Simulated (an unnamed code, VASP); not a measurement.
# Ga2O3 (partly crystallised Ga2O3): VASP beside the unnamed code, part 2 of 2

Wanted: the spread between two codes on one cell, functional and k mesh. Of the first pair: The cell is taken from a series of runs on this material, whose earlier steps may have relaxed, scaled, displaced or heated it; both programs get it as it stands.

VASP 6.6.1 and the unnamed code.

So far. Step 2 (VASP: single point, PBE, pair 1): The run ends at a pressure of 0.36 GPa, with forces up to 0.059 eV/Å.

### 6. VASP: single point, PBE, start cell, pair 2

Level of this step: PBE; plane waves and PAW (Ga_d, O) (VASP).

The same cell, functional and mesh now go to VASP, with its own data sets.

Contents of INCAR:

```
SYSTEM = Ga2O3
PREC = Accurate
ENCUT = 520
EDIFF = 1E-06
NELM = 120
ISMEAR = 0
SIGMA = 0.01
LREAL = Auto
ALGO = Normal
GGA = PE
NBANDS = 488
LORBIT = 11
LWAVE = .FALSE.
LCHARG = .FALSE.
ISIF = 2
LASPH = .TRUE.
GGA_COMPAT = .FALSE.
EFERMI = MIDGAP
NCORE = 2
```

Contents of POSCAR:

```
Ga2O3
1.0
   10.5769200000      0.1555700000      0.1153400000
    0.1555700000     10.1515600000      0.2394200000
    0.1153400000      0.2394200000     10.5075000000
Ga O
38 57
Direct
    0.2700009830      0.8883016419      0.3652515734
    0.0820780943      0.3412912993      0.8979701308
    0.7673252126      0.5756546616      0.5055316175
    0.4101326259      0.6290113014      0.2219935681
    0.8444226158      0.6228703212      0.8133311143
    0.3115371864      0.2635169871      0.6320510173
    0.8513736163      0.7761775742      0.3272015353
    0.6161043049      0.3689467489      0.2212329573
    0.6979808592      0.6478054004      0.0930570848
    0.1273945837      0.6184042023      0.8362453461
    0.4977623827      0.9389561888      0.1745594286
    0.2402763248      0.0475462182      0.8480992637
    0.0961409612      0.1178063670      0.5297174305
    0.5656961392      0.2170008289      0.9451913651
    0.5909024420      0.7092098603      0.7329665751
    0.8743694825      0.3206324101      0.3648617095
    0.8184240049      0.1382164934      0.7871721325
    0.4439775098      0.5308000830      0.5107406594
    0.0264904698      0.4132885859      0.6087837293
    0.6225394106      0.3139298321      0.6234818200
    0.1748081904      0.8169146235      0.0899978039
    0.8357378793      0.3552806098      0.0502540766
    0.3824609980      0.7521676623      0.9123105369
    0.9635598345      0.0748335815      0.0109489748
    0.7031833191      0.9146511363      0.9475811621
    0.0094431945      0.9012733439      0.7188225513
    0.0061759310      0.5756123940      0.1277063572
    0.7879813497      0.0445337410      0.5050822710
    0.4407758156      0.1266442611      0.4000989530
    0.0902766029      0.1207197391      0.2425110423
[... 59 atom lines left out ...]
    0.6030618938      0.9953111667      0.3062427258
    0.0784768045      0.9785079397      0.1199118834
    0.2839273214      0.9076309402      0.9625740493
    0.5952519587      0.8131770296      0.0638261047
    0.4805859426      0.2663596402      0.2726145508
    0.0043242442      0.4151653983      0.0457389809
```

Contents of KPOINTS:

```
Automatic mesh
0
Gamma
1 1 1
0 0 0
```

PAW data sets: Ga_d and O (PBE family, release 64).

Run with:

```sh
mpirun -np 8 vasp_gam
```

Numbers of over 12 decimals in the logs are rounded to 6 here.

The program printed:

```text
[... set-up lines as in an earlier step ...]
 entering main loop
       N       E                     dE             d eps       ncg     rms          rms(c)
DAV:   1     0.239015118794E+05    0.23902E+05   -0.29738E+05   992   0.354E+03
DAV:   2     0.578650527168E+04   -0.18115E+05   -0.17204E+05   976   0.104E+03
DAV:   3     0.254294269603E+03   -0.55322E+04   -0.52285E+04  1248   0.388E+02
DAV:   4    -0.564872707611E+03   -0.81917E+03   -0.79730E+03  1144   0.155E+02
[...]
DAV:  20    -0.555498960926E+03   -0.11327E-05   -0.13946E-05  1288   0.168E-02    0.303E-03
DAV:  21    -0.555498962324E+03   -0.13989E-05   -0.17206E-05   864   0.129E-02    0.291E-03
DAV:  22    -0.555498962100E+03    0.22408E-06   -0.56194E-07   584   0.779E-03
   1 F= -.55549896E+03 E0= -.55549896E+03  d E =0.000000E+00
```

Hardware: 8 MPI ranks of Intel Xeon 6975P-C (Granite Rapids), shared host.

Parts of OUTCAR (step 6):

```text
  Total      -27.2102632    -29.2298008    -29.4338341      0.5025206      0.9004066      0.3812579
[...]
5.66120      0.55060      7.27120        -0.007477     -0.016704     -0.068517
      6.12430      8.73840      4.92130         0.009176      0.004267      0.000972
      8.19150      0.89880      2.53900         0.102323     -0.084703      0.077255
      4.53690      4.77880      9.02620         0.039886     -0.019523      0.018899
      3.95800      2.23610      1.52860         0.066904      0.025228      0.044301
      7.91390      8.21920      9.06080        -0.064123      0.000631      0.054153
      1.77390      5.06690      5.47540        -0.176576     -0.026486     -0.069225
      5.44210      6.46650      9.25570        -0.111109      0.083466     -0.092733
      4.20390      4.55460      7.02950         0.005120     -0.096918     -0.055227
      1.98880      7.92030      3.00780         0.082189      0.084572     -0.002478
      4.85210      8.17100      3.38250        -0.007335      0.015287     -0.062052
      9.37060      4.53490      5.61030         0.022804      0.043442     -0.063701
     10.09120      0.49800      6.31590         0.043050     -0.007172      0.044584
     10.08880      7.16790      5.04340        -0.018081      0.050503     -0.225939
[...]
-----------------------------------------------------------------------------------
    total drift:                               -0.005558      0.004575      0.002547

  FREE ENERGIE OF THE ION-ELECTRON SYSTEM (eV)
  ---------------------------------------------------
  free  energy   TOTEN  =      -555.4989621003 eV

  energy  without entropy=     -555.4989621003  energy(sigma->0) =     -555.49896210

[... 1 part as in an earlier step ...]

[... 1 further part left out ...]
[key lines of the parts left out:]
E-fermi :   3.5971
```

The run ends at a pressure of -4.07 GPa, with forces up to 0.23 eV/Å.

### 7. Side by side

What differs besides the data sets and the points named for the pairs above, as far as they apply: the cutoff is 420 eV in the unnamed code and 520 eV in VASP (PREC = Accurate, projectors in real space). Total energies have different zeros and are not compared.

Forces on 8 of the 95 atoms, those with the largest forces and the largest differences (eV/Å; atoms numbered as in POSCAR):

```tsv
atom	unnamed code x, y, z	VASP x, y, z
Ga11	0.045, 0.123, 0.179	0.043, 0.099, 0.134
O40	-0.210, -0.027, -0.099	-0.177, -0.026, -0.069
O47	-0.012, 0.063, -0.262	-0.018, 0.051, -0.226
O50	0.032, 0.040, -0.214	0.024, 0.034, -0.162
O54	0.051, -0.182, -0.045	0.032, -0.134, -0.037
O56	-0.062, -0.244, 0.036	-0.048, -0.196, 0.035
O76	0.231, -0.089, -0.027	0.192, -0.060, -0.026
O80	-0.063, -0.019, 0.219	-0.046, -0.020, 0.180
```

The forces differ by 17 meV/Å r.m.s., which is 23.9 % of the r.m.s. force of 0.069 eV/Å (both taken over all components).

### 8. The unnamed code: relaxation, PBE

This run makes the geometry at which the two programs are then compared.

The structure compared here is the end of the unnamed-code relaxation.

This is the run of step 5 again, met here at its other cell.

### 9. VASP: single point, PBE, relaxed atoms in a fixed cell, pair 3

The same cell, functional and mesh now go to VASP, with its own data sets.

INCAR: that of step 6 with these lines changed.

```diff
@@ -2,3 +2,3 @@
 PREC = Accurate
-ENCUT = 520
+ENCUT = 600
 EDIFF = 1E-06
```

Contents of POSCAR:

```
Ga2O3
1.0
   10.5769200000      0.1555700000      0.1153400000
    0.1555700000     10.1515600000      0.2394200000
    0.1153400000      0.2394200000     10.5075000000
Ga O
38 57
Direct
    0.2700600000      0.8919000000      0.3674000000
    0.0782100000      0.3448000000      0.8957700000
    0.7562900000      0.5644700000      0.5113600000
    0.4162400000      0.6369700000      0.2234400000
    0.8443800000      0.6249400000      0.8151300000
    0.2996000000      0.2685600000      0.6263100000
    0.8579400000      0.7670800000      0.3353200000
    0.6147000000      0.3743200000      0.2072400000
    0.7036000000      0.6540100000      0.0952500000
    0.1272000000      0.6208800000      0.8375500000
    0.5024700000      0.9421400000      0.1794200000
    0.2312200000      0.0507400000      0.8382800000
    0.0876500000      0.1051400000      0.5410100000
    0.5620800000      0.2130500000      0.9432100000
    0.5929000000      0.7077300000      0.7406700000
    0.8736100000      0.3152400000      0.3614100000
    0.8118100000      0.1413100000      0.7955900000
    0.4447700000      0.5250300000      0.5101700000
    0.0235300000      0.4166600000      0.6031700000
    0.6186000000      0.3039200000      0.6261100000
    0.1787700000      0.8232500000      0.0889600000
    0.8326200000      0.3622000000      0.0454400000
    0.3790300000      0.7577600000      0.9071300000
    0.9648600000      0.0793000000      0.0149800000
    0.7086700000      0.9183800000      0.9511800000
    0.0005200000      0.9024500000      0.7256600000
    0.0115900000      0.5756400000      0.1275000000
    0.7825600000      0.0422400000      0.5100800000
    0.4448900000      0.1414800000      0.3914500000
    0.0897400000      0.1195800000      0.2479000000
[... 59 atom lines left out ...]
    0.6067500000      0.9968100000      0.3094300000
    0.0833300000      0.9836100000      0.1204000000
    0.2745500000      0.9109400000      0.9503500000
    0.6061400000      0.8192300000      0.0718900000
    0.4815700000      0.2729800000      0.2617900000
    0.0018900000      0.4178200000      0.0442100000
```

KPOINTS is that of step 6.

Run with:

```sh
mpirun -np 8 vasp_gam
```

The program printed:

```text
[... set-up lines as in an earlier step ...]
 entering main loop
       N       E                     dE             d eps       ncg     rms          rms(c)
DAV:   1     0.258058749231E+05    0.25806E+05   -0.32147E+05   976   0.385E+03
DAV:   2     0.620640488735E+04   -0.19599E+05   -0.18603E+05   976   0.115E+03
DAV:   3     0.382280655503E+03   -0.58241E+04   -0.54994E+04  1208   0.414E+02
DAV:   4    -0.542124449767E+03   -0.92441E+03   -0.89909E+03  1072   0.166E+02
[...]
DAV:  18    -0.555792281671E+03   -0.92312E-05   -0.18875E-04  1208   0.394E-02    0.103E-02
DAV:  19    -0.555792279924E+03    0.17470E-05   -0.13847E-05  1144   0.347E-02    0.647E-03
DAV:  20    -0.555792279243E+03    0.68116E-06   -0.59372E-06  1096   0.295E-02
   1 F= -.55579228E+03 E0= -.55579228E+03  d E =0.000000E+00
```

Parts of OUTCAR (step 9):

```text
  Total       -1.4756212    -10.6754131     -8.4263197      1.9296745     -0.0691330      2.3576629
[...]
5.38489      0.42462      7.00377         0.024328      0.015152      0.057492
      6.19317      8.71940      4.90558         0.007032     -0.013221      0.003209
      8.27748      0.81018      2.61280        -0.025896      0.001155     -0.032395
      4.51157      4.76047      8.98496        -0.018620      0.015024      0.013593
      3.92505      2.26695      1.48106        -0.046165     -0.004281     -0.011154
      7.91526      8.21810      9.12689         0.006513      0.016644      0.004984
      1.77326      5.03090      5.42701         0.031675      0.008174      0.025228
      5.36707      6.45565      9.23784         0.006636     -0.019002      0.013466
      4.14484      4.54224      7.01235         0.002957      0.010509      0.004209
      2.05743      7.97661      2.98714        -0.006438     -0.026689      0.001081
      4.93411      8.21596      3.43266        -0.012874     -0.013799      0.002661
      9.35471      4.53592      5.54610        -0.006430     -0.009416      0.006488
      9.99054      0.42630      6.33556        -0.021324     -0.001099      0.010347
     10.24130      7.14205      5.04516        -0.019376     -0.019174      0.043165
[...]
-----------------------------------------------------------------------------------
    total drift:                                0.002065     -0.005914      0.003815

  FREE ENERGIE OF THE ION-ELECTRON SYSTEM (eV)
  ---------------------------------------------------
  free  energy   TOTEN  =      -555.7922792432 eV

  energy  without entropy=     -555.7922792432  energy(sigma->0) =     -555.79227924

[... 1 part as in an earlier step ...]

[... 1 further part left out ...]
[key lines of the parts left out:]
E-fermi :   3.6545
```

The run ends at a pressure of -0.97 GPa, with forces up to 0.065 eV/Å.

### 10. Comparison

The two programs side by side:

```tsv
quantity	unnamed code	VASP	difference
pressure (GPa)	-1.30	-0.97	-0.33
gap on the k mesh (eV)	1.555	1.528	+0.026
```

The largest component of a force difference here is 56 meV/Å. A gap on the mesh is an upper bound, since the band edges may lie between its points.

### 11. Results

| Item | Value |
| --- | --- |
| r.m.s. force difference (single point, PBE, pair 1) | 16 meV/Å |
| r.m.s. force difference (single point, PBE, start cell, pair 2) | 17 meV/Å |
| r.m.s. force difference (single point, PBE, relaxed atoms in a fixed cell, pair 3) | 18 meV/Å |

**Reading.** The r.m.s. force difference is 18 meV/Å (single point, PBE, relaxed atoms in a fixed cell, pair 3), beyond the 12 meV/Å picked in this series as the mark of a large difference. What causes the difference of the single point, PBE, pair 1 pair stays open here. What causes the difference of the single point, PBE, start cell, pair 2 pair stays open here. What causes the difference of the single point, PBE, relaxed atoms in a fixed cell, pair 3 pair stays open here. How closely two codes agree says nothing of how well the functional describes the real material.

[Lines on the potential files, build, host, timing and source positions are cut from VASP's logs without a mark.]

[Logs are printed without paths, hosts, clocks, repeated set-up lines and the standing remarks that a program may print on its own settings, such as how far it seeks lower states.]

[Hosts, paths, dates, database ids (printed as entryN), source tags and the programs' standing remarks are cut or masked in the printed files.]

[VASP runs that did not converge can be left out without a line of their own.]
